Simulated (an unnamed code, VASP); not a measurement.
# SiH15C5N (trimethylsilyl dimethylamine): VASP beside the unnamed code, part 2 of 2

One calculation is typed for both programs; each brings its own data sets. How far apart do they land? The cell is taken from a series of runs on this material, whose earlier steps may have relaxed, scaled, displaced or heated it; both programs get it as it stands.

VASP 6.6.1 and the unnamed code.

So far: Starting point; the unnamed code: single point, HSE06 with D3(BJ).

**3. VASP: single point, HSE06 with D3(BJ)**

Level of this step: HSE06 with D3(BJ); plane waves and PAW (Si, N_h, C_h, H_h) (VASP).

The same cell, functional, mesh and smearing now go to VASP, with its own data sets.

Lines of VASP's logs that name or quote its potential files are left out.

The run reads the wave functions of an earlier VASP run, which isn't shown here.

Contents of INCAR:

```
SYSTEM = SiH15C5N
PREC = Accurate
ENCUT = 990
EDIFF = 1E-06
NELM = 100
ISMEAR = -1
SIGMA = 0.01
LREAL = Auto
ALGO = Normal
LHFCALC = .TRUE.
AEXX = 0.25
GGA = PE
HFSCREEN = 0.208
IVDW = 12
VDW_S6 = 1
VDW_S8 = 2.31
VDW_A1 = 0.383
VDW_A2 = 5.685
LASPH = .TRUE.
NBANDS = 44
PRECFOCK = Fast
LORBIT = 11
LWAVE = .FALSE.
LCHARG = .FALSE.
ISIF = 2
```

Contents of POSCAR:

```
SiH15C5N
1.0
   16.0000000000      0.0000000000      0.0000000000
    0.0000000000     16.3000000000      0.0000000000
    0.0000000000      0.0000000000     16.6000000000
Si N C H
1 1 5 15
Direct
    0.4909200000      0.5113500000      0.5552100000
    0.4988300000      0.5230300000      0.4508500000
    0.5585200000      0.4746800000      0.4050600000
    0.4255000000      0.5438100000      0.4034400000
    0.5994800000      0.5098300000      0.5986300000
    0.4309500000      0.6011500000      0.5966500000
    0.4356100000      0.4136400000      0.5851800000
    0.6145100000      0.4618300000      0.4411200000
    0.5325200000      0.4151600000      0.3843800000
    0.5787200000      0.5085400000      0.3508300000
    0.4437300000      0.5788200000      0.3492600000
    0.3904800000      0.4890000000      0.3825300000
    0.3823700000      0.5822600000      0.4383600000
    0.5959800000      0.5111700000      0.6647600000
    0.6343300000      0.4543200000      0.5819100000
    0.6357500000      0.5634400000      0.5789800000
    0.3650900000      0.6009300000      0.5779500000
    0.4318100000      0.5991600000      0.6628400000
    0.4588500000      0.6596100000      0.5776200000
    0.3716800000      0.4118700000      0.5609300000
    0.4688600000      0.3593400000      0.5624200000
    0.4311900000      0.4077200000      0.6510400000
```

Contents of KPOINTS:

```
Automatic mesh
0
Gamma
1 1 1
0 0 0
```

The projector-augmented-wave data sets are Si, N_h, C_h and H_h (PBE family, release 64).

Started as:

```sh
$ export OMP_NUM_THREADS=3
$ mpirun -np 1 vasp_gam
```

Numbers of over 12 decimals in the logs are rounded to 6 here.

The log of the run:

```text
[banner, memory and clock lines left out]
running    1 mpi-ranks, on    1 nodes
 distrk:  each k-point on    1 cores,    1 groups
 distr:  one band on    1 cores,    1 groups
 Offloading initialized ...    1 GPUs detected
 POSCAR found type information on POSCAR SiN C H
 POSCAR found :  4 types and      22 ions
 LDA part: xc-table for (Slater+PW92), standard interpolation
 found WAVECAR, reading the header
 POSCAR, INCAR and KPOINTS ok, starting setup
 FFT: planning ... GRIDC
 FFT: planning ... GRID_SOFT
 FFT: planning ... GRID
 reading WAVECAR
 the WAVECAR file was read successfully
 initial charge from wavefunction
 entering main loop
       N       E                     dE             d eps       ncg     rms          rms(c)
DAV:   1    -0.132305391223E+03   -0.13231E+03   -0.11809E+00   128   0.547E+00    0.289E+00
DAV:   2    -0.132313655150E+03   -0.82639E-02   -0.60557E-02   120   0.784E-01    0.197E+00
DAV:   3    -0.132311362069E+03    0.22931E-02   -0.27999E-03   120   0.220E-01    0.118E+00
DAV:   4    -0.132310471719E+03    0.89035E-03   -0.13679E-03   120   0.133E-01    0.689E-01
DAV:   5    -0.132310145056E+03    0.32666E-03   -0.17377E-04   104   0.543E-02    0.399E-01
DAV:   6    -0.132310013773E+03    0.13128E-03   -0.61197E-05   112   0.311E-02    0.226E-01
DAV:   7    -0.132309978478E+03    0.35295E-04   -0.27228E-05   104   0.190E-02    0.129E-01
DAV:   8    -0.132309981251E+03   -0.27735E-05   -0.92186E-06   104   0.109E-02    0.749E-02
DAV:  10    -0.132310025570E+03   -0.25392E-04   -0.28578E-06    96   0.555E-03    0.244E-02
DAV:  11    -0.132310052027E+03   -0.26457E-04   -0.12935E-06    80   0.352E-03    0.146E-02
DAV:  12    -0.132310076323E+03   -0.24297E-04   -0.10573E-06    80   0.296E-03    0.882E-03
DAV:  13    -0.132310097123E+03   -0.20799E-04   -0.76388E-07    80   0.254E-03    0.559E-03
DAV:  14    -0.132310114704E+03   -0.17581E-04   -0.59405E-07    80   0.232E-03    0.384E-03
DAV:  15    -0.132310129483E+03   -0.14779E-04   -0.46895E-07    80   0.206E-03    0.290E-03
[...]
DAV:  49    -0.132310318473E+03   -0.16146E-05   -0.11572E-09    80   0.834E-05    0.203E-04
DAV:  50    -0.132310319978E+03   -0.15057E-05   -0.10443E-09    88   0.790E-05    0.192E-04
DAV:  51    -0.132310321383E+03   -0.14045E-05   -0.93262E-10    80   0.747E-05    0.181E-04
DAV:  52    -0.132310322693E+03   -0.13104E-05   -0.83936E-10    80   0.707E-05    0.171E-04
DAV:  53    -0.132310323916E+03   -0.12227E-05   -0.75252E-10    88   0.669E-05    0.162E-04
DAV:  54    -0.132310325057E+03   -0.11409E-05   -0.67436E-10    80   0.634E-05    0.153E-04
DAV:  55    -0.132310326121E+03   -0.10642E-05   -0.60766E-10    88   0.600E-05    0.145E-04
DAV:  56    -0.132310327114E+03   -0.99289E-06   -0.54854E-10    80   0.567E-05
   1 F= -.13269765E+03 E0= -.13269765E+03  d E =-.536796E-12
```

Parts of OUTCAR (step 3):

```text
ion  position               nearest neighbor table
   1  0.491  0.511  0.555-   2 1.75   6 1.88   5 1.88   7 1.89
   2  0.499  0.523  0.451-   4 1.45   3 1.45   1 1.75
   3  0.559  0.475  0.405-   8 1.10  10 1.10   9 1.11   2 1.45
   4  0.425  0.544  0.403-  13 1.10  11 1.10  12 1.11   2 1.45
   5  0.599  0.510  0.599-  15 1.10  16 1.10  14 1.10   1 1.88
   6  0.431  0.601  0.597-  17 1.10  19 1.10  18 1.10   1 1.88
   7  0.436  0.414  0.585-  21 1.10  20 1.10  22 1.10   1 1.89
   8  0.615  0.462  0.441-   3 1.10
   9  0.533  0.415  0.384-   3 1.11
  10  0.579  0.509  0.351-   3 1.10
  11  0.444  0.579  0.349-   4 1.10
  12  0.390  0.489  0.383-   4 1.11
  13  0.382  0.582  0.438-   4 1.10
  14  0.596  0.511  0.665-   5 1.10
  15  0.634  0.454  0.582-   5 1.10
  16  0.636  0.563  0.579-   5 1.10
  17  0.365  0.601  0.578-   6 1.10
  18  0.432  0.599  0.663-   6 1.10
  19  0.459  0.660  0.578-   6 1.10
  20  0.372  0.412  0.561-   7 1.10
  21  0.469  0.359  0.562-   7 1.10
  22  0.431  0.408  0.651-   7 1.10

  LATTYP: Found a simple orthorhombic cell.
 ALAT       =    16.0000000000
 B/A-ratio  =     1.0187500000
 C/A-ratio  =     1.0375000000

 Subroutine GETGRP returns: Found  1 space group operations
 (whereof  1 operations were pure point group operations)

The static configuration has the point symmetry C_1 .

 Found      1 irreducible k-points:

   k-points           NKPTS =      1   k-points in BZ     NKDIM =      1   number of bands    NBANDS=     44

   dimension x,y,z NGX =   168 NGY =  168 NGZ =  180
   dimension x,y,z NGXF=   336 NGYF=  336 NGZF=  360

   ENCUT  =  990.0 eV  72.76 Ry    8.53 a.u.  41.05 41.82 42.59*2*pi/ulx,y,z

   NELECT =      44.0000    total number of electrons

 k-points in reciprocal lattice and weights: Automatic mesh
   0.00000000  0.00000000  0.00000000       1.000

  exchange ACFDT corr.  =         0.00000000  see jH, gK, PRB 81, 115126

 average (electrostatic) potential at core
       1 -88.8490       2 -95.8480       3 -79.0300       4 -79.0329       5 -77.9209
       6 -77.9156       7 -77.8303       8 -39.8774       9 -39.5472      10 -39.6464
      11 -39.6474      12 -39.5479      13 -39.8825      14 -39.8309      15 -39.8286
      16 -39.7655      17 -39.8256      18 -39.8263      19 -39.7571      20 -39.7193
      21 -39.7185      22 -39.7343

 E-fermi :  -5.1820

 k-point     1 :       0.0000    0.0000    0.0000
  band No.  band energies     occupation
    ...
     18      -9.4358      2.00000
     19      -8.6508      2.00000
     20      -7.8415      2.00000
     21      -7.8179      2.00000
     22      -5.4590      2.00000
     23      -0.3420      0.00000
     24       0.1890      0.00000
     25       0.2421      0.00000
     26       0.3099      0.00000
     27       0.3579      0.00000
    ...

 Edisp (eV)   -0.38732

  Total      -2.39129    -2.22026    -2.65552     0.14453     0.01344     0.00900
  in kB      -0.88497    -0.82167    -0.98275     0.05349     0.00497     0.00333
  external pressure =       -0.90 kB  Pullay stress =        0.00 kB

  energy-cutoff  :      990.00
  volume of cell :     4329.28
      direct lattice vectors                 reciprocal lattice vectors
    16.000000000  0.000000000  0.000000000     0.062500000  0.000000000  0.000000000
     0.000000000 16.300000000  0.000000000     0.000000000  0.061349693  0.000000000
     0.000000000  0.000000000 16.600000000     0.000000000  0.000000000  0.060240964

 POSITION                                       TOTAL-FORCE (eV/Angst)
 -----------------------------------------------------------------------------------
      7.85472      8.33501      9.21649         0.021574      0.020304     -0.150233
      7.98128      8.52539      7.48411        -0.081175     -0.165470     -0.020928
      8.93632      7.73728      6.72400        -0.070281      0.038251      0.022830
      6.80800      8.86410      6.69710         0.063213     -0.039816      0.018107
      9.59168      8.31023      9.93726         0.020347      0.002828      0.014487
      6.89520      9.79874      9.90439        -0.012865      0.025941      0.011734
      6.96976      6.74233      9.71399        -0.015031     -0.022746     -0.000501
      9.83216      7.52783      7.32259        -0.204589      0.051955     -0.132684
      8.52032      6.76711      6.38071         0.095101      0.242808      0.093633
      9.25952      8.28920      5.82378        -0.077886     -0.121303      0.214380
      7.09968      9.43477      5.79772        -0.062136     -0.132004      0.215696
      6.24768      7.97070      6.35000         0.148351      0.220284      0.096046
      6.11792      9.49084      7.27678         0.160781     -0.140033     -0.129916
      9.53568      8.33207     11.03502         0.008972     -0.003420     -0.215482
     10.14928      7.40542      9.65971        -0.118008      0.181233      0.052743
     10.17200      9.18407      9.61107        -0.121600     -0.175524      0.063757
      5.84144      9.79516      9.59397         0.216588     -0.004787      0.061591
      6.90896      9.76631     11.00314        -0.001844      0.005082     -0.212022
      7.34160     10.75164      9.58849        -0.089957     -0.200927      0.061804
      5.94688      6.71348      9.31144         0.208963      0.008222      0.079320
      7.50176      5.85724      9.33617        -0.105656      0.183134      0.073836
      6.89904      6.64584     10.80726         0.017138      0.025989     -0.218197
 -----------------------------------------------------------------------------------
    total drift:                                0.002867      0.003549      0.007662

  FREE ENERGIE OF THE ION-ELECTRON SYSTEM (eV)
  ---------------------------------------------------
  free  energy   TOTEN  =      -132.6976452453 eV

  energy  without entropy=     -132.6976452453  energy(sigma->0) =     -132.69764525

 total charge
# of ion       s       p       d       tot
------------------------------------------
    1        0.722   1.013   0.000   1.735
    2        0.679   1.596   0.000   2.275
    3        0.445   1.014   0.000   1.458
    4        0.445   1.013   0.000   1.458
    5        0.447   1.036   0.000   1.483
    6        0.447   1.036   0.000   1.483
    7        0.447   1.034   0.000   1.481
    8        0.365   0.011   0.000   0.377
    9        0.363   0.011   0.000   0.373
   10        0.364   0.011   0.000   0.374
   11        0.363   0.011   0.000   0.374
   12        0.362   0.011   0.000   0.373
   13        0.365   0.011   0.000   0.376
   14        0.355   0.012   0.000   0.367
   15        0.356   0.012   0.000   0.368
   16        0.355   0.012   0.000   0.367
   17        0.356   0.012   0.000   0.367
   18        0.355   0.012   0.000   0.367
   19        0.355   0.012   0.000   0.367
   20        0.355   0.012   0.000   0.367
   21        0.355   0.012   0.000   0.367
   22        0.355   0.012   0.000   0.367
--------------------------------------------------
tot          9.012   7.911   0.000  16.923
```

**4. Differences**

Known differences besides the potentials themselves: exact exchange at q = 0 is treated differently, which shows on coarse meshes; VASP keeps PBE cores, the unnamed code makes them for the functional; the cutoff is 420 eV in the unnamed code and 990 eV in VASP (PREC = Accurate, projectors in real space); VASP takes a coarser grid for exact exchange (PRECFOCK = Fast). Total energies have different zeros and are not compared.

The two programs side by side:

```csv
quantity,unnamed code,VASP,difference
gap on the k mesh (eV),5.110,5.117,-0.007
```

Forces on 10 of the 22 atoms, those with the largest forces and the largest differences (eV/Å; atoms numbered as in POSCAR):

```csv
atom,"unnamed code x, y, z","VASP x, y, z"
N2,"-0.084, -0.166, -0.061","-0.081, -0.165, -0.021"
C5,"0.051, 0.002, 0.027","0.020, 0.003, 0.014"
C6,"-0.030, 0.052, 0.023","-0.013, 0.026, 0.012"
H8,"-0.216, 0.055, -0.139","-0.205, 0.052, -0.133"
H9,"0.099, 0.255, 0.098","0.095, 0.243, 0.094"
H10,"-0.082, -0.127, 0.226","-0.078, -0.121, 0.214"
H11,"-0.064, -0.138, 0.228","-0.062, -0.132, 0.216"
H12,"0.157, 0.231, 0.102","0.148, 0.220, 0.096"
H13,"0.171, -0.148, -0.136","0.161, -0.140, -0.130"
H19,"-0.096, -0.212, 0.067","-0.090, -0.201, 0.062"
```

The forces differ by 11 meV/Å r.m.s., which is 9.2 % of the r.m.s. force of 0.119 eV/Å (both taken over all components).

**5. Results**

| Item | Value |
| --- | --- |
| r.m.s. force difference (single point, HSE06 with D3(BJ)) | 11 meV/Å |

**Reading.** The r.m.s. force difference is 11 meV/Å (single point, HSE06 with D3(BJ)), within the 12 meV/Å picked in this series as the mark of a large difference. Such differences can come from data sets, numerical settings and the points named under the comparisons, not from the functional's error against experiment.

[Lines on the potential files, build, host, timing and source positions are cut from VASP's logs without a mark.]

[Logs are printed without paths, hosts, clocks, repeated set-up lines and the standing remarks that a program may print on its own settings, such as how far it seeks lower states.]

[Hosts, paths, dates, database ids (printed as entryN), source tags and the programs' standing remarks are cut or masked in the printed files.]

[VASP runs that did not converge can be left out without a line of their own.]
